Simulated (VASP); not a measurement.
Here is the system:

```
MoS2
1.0
    3.18213     0.00000     0.00000
   -1.59107     2.75581     0.00000
    0.00000     0.00000    29.24976
Mo S
2 4
Direct
  0.66667   0.33333   0.37847
  0.33333   0.66667   0.62153
  0.33333   0.66667   0.43188
  0.33333   0.66667   0.32505
  0.66667   0.33333   0.67495
  0.66667   0.33333   0.56812
```

Calculation: PBE GGA, VASP's PBE PAW potentials (set 64) (plane waves; VASP). Numerical set-up: PREC = Normal, 400 eV cut-off, 12×12×1 Γ-centred mesh, Gaussian smearing of 0.050 eV, potentials Mo_sv S.

What does the run give for the energy per atom (σ→0)?

```
Item                            Value
---------------------  --------------
energy per atom (σ→0)  -7.284 eV/atom
```

Total energies compare only between runs with the same potentials, cut-off and functional.

The cell is a sheet with vacuum, built from MoS2 (2H layered).
